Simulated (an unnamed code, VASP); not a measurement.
# AlGaN2: VASP beside the unnamed code, part 2 of 3

Aim: how closely do two programs agree when they are given the same cell, functional and k mesh? The cell is generated by rule, not measured, and may not be a known phase. The cell is taken from a series of runs on this material, whose earlier steps may have relaxed, scaled, displaced or heated it; both programs get it as it stands.

VASP 6.6.1 and the unnamed code.

So far: Starting point; the unnamed code: zone-centre phonons, LDA.

## Step 3: VASP: zone-centre phonons, LDA

Level of this step: LDA; plane waves and PAW (N, Al, Ga_d); invented cell (VASP).

The same cell, functional (in two slightly different forms) and mesh now go to VASP, with its own data sets.

Lines of VASP's logs that name or quote its potential files are left out.

Contents of INCAR:

```
SYSTEM = AlGaN2
PREC = Accurate
ENCUT = 600
EDIFF = 1E-08
NELM = 120
ISMEAR = 0
SIGMA = 0.01
LREAL = .FALSE.
ALGO = Normal
GGA = CA
NBANDS = 34
LORBIT = 11
LWAVE = .FALSE.
LCHARG = .FALSE.
ISIF = 2
IBRION = 8
LEPSILON = .TRUE.
LASPH = .TRUE.
GGA_COMPAT = .FALSE.
EFERMI = MIDGAP
KPAR = 2
```

Contents of POSCAR:

```
AlGaN2
1.0
    3.1190210419      0.0000000000      0.0000000000
    0.0000000000      5.4021992640     -0.0000021817
    0.0000000000     -0.0000020326      5.0527503485
N Al Ga
4 2 2
Direct
    0.0000000000      0.3333304922      0.3712597041
    0.5000000000      0.8333304922      0.3712597041
    0.5000000000      0.1666695331      0.8852164212
    0.0000000000      0.6666695331      0.8852164212
    0.0000000000      0.3333334553      0.9986093127
    0.5000000000      0.8333334553      0.9986093127
    0.5000000000      0.1666665194      0.5009145620
    0.0000000000      0.6666665194      0.5009145620
```

Contents of KPOINTS:

```
Automatic mesh
0
Gamma
8 5 5
0 0 0
```

Potentials, in the order of the species: N, Al and Ga_d (LDA family, release 64).

Started as:

```bash
$ mpirun -np 2 vasp_std
```

The log of the run:

```text
[banner, memory and clock lines left out]
running    2 mpi-ranks, on    1 nodes
 distrk:  each k-point on    1 cores,    2 groups
 distr:  one band on    1 cores,    1 groups

 POSCAR found type information on POSCAR N AlGa
 POSCAR found :  3 types and       8 ions
 LDA part: xc-table for (Slater(with rela. corr.)+CA(PZ))
 , standard interpolation
 POSCAR, INCAR and KPOINTS ok, starting setup
 FFT: planning ... GRIDC
 FFT: planning ... GRID_SOFT
 FFT: planning ... GRID
 WAVECAR not read
 entering main loop
       N       E                     dE             d eps       ncg     rms          rms(c)
DAV:   1     0.522291976220E+03    0.52229E+03   -0.26360E+04  4774   0.255E+03
DAV:   2     0.214327184602E+02   -0.50086E+03   -0.47343E+03  4924   0.614E+02
DAV:   3    -0.650220860676E+02   -0.86455E+02   -0.84717E+02  5004   0.186E+02
DAV:   4    -0.700630936750E+02   -0.50410E+01   -0.50032E+01  6170   0.476E+01
DAV:   5    -0.701895451124E+02   -0.12645E+00   -0.12609E+00  5702   0.704E+00    0.164E+01
DAV:   6    -0.607031859885E+02    0.94864E+01   -0.32212E+01  7200   0.637E+01    0.508E+00
DAV:   7    -0.608184564255E+02   -0.11527E+00   -0.36375E+00  5218   0.107E+01    0.384E+00
DAV:   8    -0.607219538640E+02    0.96503E-01   -0.55893E-01  7124   0.853E+00    0.985E-01
DAV:   9    -0.606891587512E+02    0.32795E-01   -0.15736E-01  7722   0.598E+00    0.370E-01
DAV:  10    -0.606898298969E+02   -0.67115E-03   -0.10600E-02  5072   0.616E-01    0.162E-01
DAV:  11    -0.606898390925E+02   -0.91955E-05   -0.93660E-04  7218   0.523E-01    0.344E-02
DAV:  12    -0.606898415411E+02   -0.24486E-05   -0.18819E-04  6872   0.158E-01    0.189E-02
DAV:  13    -0.606898417328E+02   -0.19174E-06   -0.10587E-05  6958   0.319E-02    0.819E-03
DAV:  14    -0.606898415071E+02    0.22568E-06   -0.31401E-06  7810   0.256E-02    0.221E-03
DAV:  15    -0.606898415397E+02   -0.32568E-07   -0.11586E-06  6256   0.732E-03    0.167E-03
DAV:  16    -0.606898415360E+02    0.37126E-08   -0.10430E-07  5412   0.285E-03    0.132E-03
DAV:  17    -0.606898415308E+02    0.51887E-08   -0.36589E-08  5052   0.184E-03
   1 F= -.60689842E+02 E0= -.60689842E+02  d E =0.000000E+00
 Linear response reoptimize wavefunctions to high precision
DAV:   1    -0.606898415296E+02    0.11933E-08   -0.11388E-08  4154   0.158E-03
DAV:   2    -0.606898415299E+02   -0.28558E-09   -0.25341E-09  2654   0.348E-04
DAV:   3    -0.606898415300E+02   -0.85493E-10   -0.33366E-10  2524   0.146E-04
 Linear response G [H, r] |phi>, progress :
  Direction:   1
       N       E                     dE             d eps       ncg     rms
RMM:   1    -0.132756944412E+03   -0.13276E+03    0.32786E+02  5248   0.332E+02
RMM:   2    -0.146124574783E+03   -0.13368E+02   -0.48513E+02  8435   0.906E+01
RMM:   3    -0.152313612409E+03   -0.61890E+01   -0.40398E+01  9207   0.281E+01
RMM:   4    -0.152791567339E+03   -0.47795E+00   -0.37486E+00  9389   0.722E+00
RMM:   5    -0.152817190790E+03   -0.25623E-01   -0.34897E-01  9609   0.214E+00
RMM:   6    -0.152822585733E+03   -0.53949E-02   -0.74157E-02  9584   0.767E-01
RMM:   7    -0.152822282299E+03    0.30343E-03   -0.10875E-02  9727   0.288E-01
RMM:   8    -0.152822400901E+03   -0.11860E-03   -0.24656E-03  9729   0.118E-01
RMM:   9    -0.152822400727E+03    0.17400E-06   -0.49145E-04  9810   0.504E-02
RMM:  10    -0.152822410381E+03   -0.96543E-05   -0.23198E-04  9736   0.250E-02
RMM:  11    -0.152822405712E+03    0.46694E-05   -0.10804E-04  9701   0.142E-02
RMM:  12    -0.152822408347E+03   -0.26350E-05   -0.11841E-04  9443   0.102E-02
RMM:  13    -0.152822407222E+03    0.11250E-05   -0.10229E-04  9186   0.844E-03
RMM:  14    -0.152822408019E+03   -0.79733E-06   -0.10563E-04  8991   0.781E-03
RMM:  15    -0.152822407187E+03    0.83206E-06   -0.11961E-04  8700   0.754E-03
RMM:  16    -0.152822408373E+03   -0.11863E-05   -0.10227E-04  8448   0.748E-03
RMM:  17    -0.152822406523E+03    0.18502E-05   -0.13147E-04  8279   0.740E-03
 Linear response G [H, r] |phi>, progress :
  Direction:   2
       N       E                     dE             d eps       ncg     rms
RMM:   1    -0.132440500496E+03   -0.13244E+03    0.33046E+02  5207   0.332E+02
RMM:   2    -0.145816565190E+03   -0.13376E+02   -0.48166E+02  8453   0.915E+01
RMM:   3    -0.152308858612E+03   -0.64923E+01   -0.40238E+01  9240   0.282E+01
RMM:   4    -0.152752311540E+03   -0.44345E+00   -0.37619E+00  9470   0.746E+00
RMM:   5    -0.152780049299E+03   -0.27738E-01   -0.36744E-01  9642   0.225E+00
RMM:   6    -0.152785796852E+03   -0.57476E-02   -0.65400E-02  9618   0.792E-01
RMM:   7    -0.152786633718E+03   -0.83687E-03   -0.10162E-02  9812   0.298E-01
RMM:   8    -0.152786757935E+03   -0.12422E-03   -0.21204E-03  9716   0.122E-01
RMM:   9    -0.152786805749E+03   -0.47814E-04   -0.52712E-04  9872   0.518E-02
RMM:  10    -0.152786801427E+03    0.43220E-05   -0.10540E-04  9740   0.250E-02
RMM:  11    -0.152786817592E+03   -0.16165E-04   -0.18227E-04  9737   0.138E-02
[...]
RMM:   2    -0.105656804877E-01    0.85752E-02   -0.77415E-03  8008   0.414E-01    0.118E-01
RMM:   3    -0.997434075972E-02    0.59134E-03   -0.96573E-04  8753   0.148E-01    0.510E-02
RMM:   4    -0.989512011686E-02    0.79221E-04   -0.35168E-04  8965   0.502E-02    0.243E-02
RMM:   5    -0.984527557178E-02    0.49845E-04    0.28254E-06  9150   0.300E-02    0.558E-03
[...]
Born effective charge ion    5 direction 3 :   0.000  -0.000   2.794
 Linear response progress:
  Degree of freedom:  10/ 12
       N       E                     dE             d eps       ncg     rms          rms(c)
RMM:   1    -0.166848156962E+00   -0.16685E+00    0.27964E-01  8803   0.784E+00
RMM:   2    -0.162946388995E+00    0.39018E-02   -0.51768E-02 13491   0.151E+00    0.575E-02
RMM:   3    -0.163100526958E+00   -0.15414E-03   -0.36614E-03 14179   0.364E-01    0.360E-02
RMM:   4    -0.162812516771E+00    0.28801E-03   -0.28167E-04 14691   0.114E-01    0.537E-03
RMM:   5    -0.162793300196E+00    0.19217E-04    0.35055E-06 15188   0.365E-02    0.247E-03
RMM:   6    -0.162785048225E+00    0.82520E-05    0.10859E-05 15269   0.141E-02    0.496E-04
RMM:   7    -0.162787090608E+00   -0.20424E-05   -0.71861E-06 15497   0.610E-03    0.260E-04
RMM:   8    -0.162785852824E+00    0.12378E-05    0.15170E-06 15446   0.287E-03    0.310E-05
RMM:   9    -0.162786010887E+00   -0.15806E-06   -0.33290E-07 15618   0.147E-03    0.222E-05
RMM:  10    -0.162785827922E+00    0.18297E-06    0.86207E-07 15587   0.828E-04    0.118E-05
RMM:  11    -0.162785936529E+00   -0.10861E-06   -0.85458E-07 15685   0.506E-04    0.339E-06
RMM:  12    -0.162785797091E+00    0.13944E-06    0.39768E-07 15810   0.336E-04    0.265E-06
RMM:  13    -0.162785841975E+00   -0.44883E-07   -0.25016E-07 15783   0.241E-04    0.682E-07
RMM:  14    -0.162785803937E+00    0.38037E-07    0.10831E-07 15896   0.187E-04    0.766E-07
RMM:  15    -0.162785826457E+00   -0.22519E-07   -0.12723E-07 15448   0.155E-04    0.398E-07
RMM:  16    -0.162785815000E+00    0.11457E-07   -0.83441E-09 14425   0.135E-04    0.577E-07
RMM:  17    -0.162785792849E+00    0.22151E-07    0.18182E-07 15044   0.123E-04    0.186E-07
RMM:  18    -0.162785780492E+00    0.12357E-07    0.32274E-07 14016   0.115E-04    0.517E-07
RMM:  19    -0.162785772318E+00    0.81745E-08    0.41255E-07 14046   0.110E-04    0.880E-07
RMM:  20    -0.162785779149E+00   -0.68313E-08    0.33782E-07 14001   0.107E-04    0.814E-07
RMM:  21    -0.162785777712E+00    0.14365E-08    0.35195E-07 13970   0.105E-04    0.852E-07
RMM:  22    -0.162785785845E+00   -0.81324E-08    0.27112E-07 13889   0.103E-04    0.891E-07
 first order change of Fermi-energy  -0.16904E-04
 force on displaced ion       7 direction 1 : -15.517  -0.000  -0.000
 Born effective charge ion    7 direction 1 :   2.583   0.000  -0.000
 Linear response progress:
  Degree of freedom:  11/ 12
       N       E                     dE             d eps       ncg     rms          rms(c)
RMM:   1    -0.178293439346E+00   -0.17829E+00    0.28579E-01  5731   0.787E+00
RMM:   2    -0.171071967609E+00    0.72215E-02   -0.46601E-02  8682   0.157E+00    0.907E-02
RMM:   3    -0.171882579234E+00   -0.81061E-03   -0.31066E-03  9275   0.371E-01    0.440E-02
RMM:   4    -0.171561744855E+00    0.32083E-03    0.28077E-04  9509   0.120E-01    0.172E-02
RMM:   5    -0.171509342192E+00    0.52403E-04   -0.15158E-04  9647   0.447E-02    0.405E-03
RMM:   6    -0.171512327673E+00   -0.29855E-05   -0.14236E-04  9592   0.162E-02    0.162E-03
RMM:   7    -0.171510655199E+00    0.16725E-05   -0.10532E-04  9854   0.669E-03    0.458E-04
RMM:   8    -0.171504307820E+00    0.63474E-05   -0.29830E-05  9838   0.283E-03    0.191E-04
RMM:   9    -0.171503584952E+00    0.72287E-06   -0.23043E-05  9659   0.143E-03    0.544E-05
RMM:  10    -0.171501409545E+00    0.21754E-05   -0.17098E-06  9658   0.790E-04    0.280E-05
RMM:  11    -0.171501322919E+00    0.86626E-07   -0.15476E-06 10242   0.450E-04    0.126E-05
RMM:  12    -0.171501234755E+00    0.88164E-07   -0.10666E-06  9990   0.277E-04    0.406E-06
RMM:  13    -0.171501165705E+00    0.69050E-07   -0.42042E-07  9520   0.208E-04    0.322E-06
RMM:  14    -0.171501184868E+00   -0.19163E-07   -0.60428E-07 10471   0.160E-04    0.300E-06
RMM:  15    -0.171501170133E+00    0.14735E-07   -0.47834E-07 10014   0.137E-04    0.252E-06
RMM:  16    -0.171501174125E+00   -0.39925E-08   -0.53015E-07  9861   0.125E-04    0.615E-07
RMM:  17    -0.171501189129E+00   -0.15004E-07   -0.69791E-07 10249   0.117E-04    0.561E-07
RMM:  18    -0.171501168095E+00    0.21034E-07   -0.47460E-07  9656   0.113E-04    0.451E-07
RMM:  19    -0.171501185983E+00   -0.17888E-07   -0.65368E-07  9240   0.110E-04    0.364E-07
RMM:  20    -0.171501184352E+00    0.16309E-08   -0.65024E-07  9458   0.109E-04    0.636E-08
 first order change of Fermi-energy   0.39737E+00
 force on displaced ion       7 direction 2 :   0.000 -21.714   0.525
 Born effective charge ion    7 direction 2 :   0.000   2.583  -0.000
 Linear response progress:
  Degree of freedom:  12/ 12
       N       E                     dE             d eps       ncg     rms          rms(c)
RMM:   1    -0.175563756891E+00   -0.17556E+00    0.31749E-01  5607   0.789E+00
RMM:   2    -0.169799899969E+00    0.57639E-02   -0.39067E-02  8609   0.147E+00    0.796E-02
RMM:   3    -0.170950464501E+00   -0.11506E-02   -0.34151E-03  9255   0.340E-01    0.434E-02
RMM:   4    -0.170589980503E+00    0.36048E-03   -0.40526E-04  9422   0.114E-01    0.135E-02
RMM:   5    -0.170475172086E+00    0.11481E-03    0.25174E-05  9706   0.406E-02    0.407E-03
RMM:   6    -0.170484115708E+00   -0.89436E-05   -0.23051E-05  9503   0.141E-02    0.220E-03
RMM:   7    -0.170487613115E+00   -0.34974E-05   -0.19587E-05  9912   0.579E-03    0.486E-04
RMM:   8    -0.170487607426E+00    0.56882E-08   -0.57296E-06  9625   0.248E-03    0.174E-04
RMM:   9    -0.170487578089E+00    0.29337E-07   -0.43066E-06  9858   0.120E-03    0.735E-05
RMM:  10    -0.170487443619E+00    0.13447E-06   -0.26171E-06  9653   0.642E-04    0.269E-05
RMM:  11    -0.170487464934E+00   -0.21316E-07   -0.39364E-06 10045   0.380E-04    0.146E-05
RMM:  12    -0.170487166982E+00    0.29795E-06   -0.11564E-06  9939   0.250E-04    0.536E-06
RMM:  13    -0.170487166012E+00    0.97067E-09   -0.12166E-06 10296   0.187E-04    0.186E-06
RMM:  14    -0.170487106947E+00    0.59064E-07   -0.60375E-07 10045   0.154E-04    0.127E-06
RMM:  15    -0.170487087206E+00    0.19742E-07   -0.39652E-07 10215   0.136E-04    0.283E-07
RMM:  16    -0.170487046654E+00    0.40551E-07    0.13331E-08  9608   0.126E-04    0.376E-07
RMM:  17    -0.170487040097E+00    0.65574E-08    0.67596E-08  9359   0.121E-04    0.222E-07
 first order change of Fermi-energy   0.89468E+00
 force on displaced ion       7 direction 3 :   0.000   0.511 -19.040
 Born effective charge ion    7 direction 3 :   0.000   0.000   2.568
 Born effective charges drift removed
 Linear response finished
```

[end of part 2 of 3]

[Lines on the potential files, build, host, timing and source positions are cut from VASP's logs without a mark.]

[Logs are printed without paths, hosts, clocks, repeated set-up lines and the standing remarks that a program may print on its own settings, such as how far it seeks lower states.]

[Hosts, paths, dates, database ids (printed as entryN), source tags and the programs' standing remarks are cut or masked in the printed files.]

[VASP runs that did not converge can be left out without a line of their own.]
